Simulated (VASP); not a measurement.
All values below come from r2SCAN meta-GGA, VASP's PBE PAW potentials (set 64) (plane waves; VASP 6.6.1).

The input files of a VASP run:

File KPOINTS:
```
Automatic mesh
0
Gamma
9 9 9
0 0 0
```

### INCAR
```
EDIFF = 1E-6   ! SCF stop (eV)
ALGO = Normal   ! blocked Davidson
ISIF = 3
LMIXTAU = T
SIGMA = 0.05
NELM = 100   ! most electronic steps
PREC = Accurate
METAGGA = R2SCAN
SYSTEM = S
EDIFFG = -0.01   ! ionic stop
LWAVE = F
ISMEAR = 0
LASPH = T   ! aspherical one-centre terms
ENCUT = 400
LREAL = F
NSW = 60   ! most ionic steps
LCHARG = F
IBRION = 2   ! conjugate gradients
```

### POSCAR
```
S
1.0
  1.5687120000   0.9056960000   2.9089840000
 -1.5687120000   0.9056960000   2.9089840000
  0.0000000000  -1.8113920000   2.9089840000
S
2
Cartesian
  0.0000000000   0.0000000000   1.9857306581
 -0.0000000000   0.0000000000   6.7412213419
```

POTCAR, in this order: S (PBE.64 set). Program: vasp_std.

Energy and stress use the plane-wave basis of the starting cell.

**Question.** Estimate the energy per atom (σ→0), volume per atom, band gap (on the k-mesh).

**Answer.** 
The energy per atom (σ→0) comes out as -7.326 eV/atom and the band gap (on the k-mesh) is none (metal, semimetal or under 0.01 eV). The volume per atom is 16.93 Å³/atom.

**OSZICAR**
```
...
DAV:   7    -0.146522522731E+02   -0.52995E-06   -0.17475E-07   868   0.597E-03
  11 F= -.14652252E+02 E0= -.14651525E+02  d E =-.143588E-03
       N       E                     dE             d eps       ncg     rms          rms(c)
DAV:   1    -0.146522634699E+02   -0.11727E-04   -0.24045E-03  1738   0.386E-01    0.452E-02
DAV:   2    -0.146522633461E+02    0.12386E-06   -0.81897E-05  1992   0.734E-02    0.194E-02
DAV:   3    -0.146522662898E+02   -0.29437E-05   -0.13640E-05  1846   0.359E-02    0.559E-03
DAV:   4    -0.146522672578E+02   -0.96801E-06   -0.22510E-06  1502   0.167E-02
  12 F= -.14652267E+02 E0= -.14651526E+02  d E =-.158573E-03
```

The structure was generated: S was put into the A7 type (R-3m), which need not be its known phase. This run relaxes it, and the A7 distortion vanishes: the atoms end at almost exactly 1/4 and 3/4 of the cell's body diagonal, each with six equally distant neighbours (the β-Po type). The energy, volume and metallic state belong to that structure, not to sulfur's molecular ground state. Symmetry was kept, so distortions that lower it aren't found.
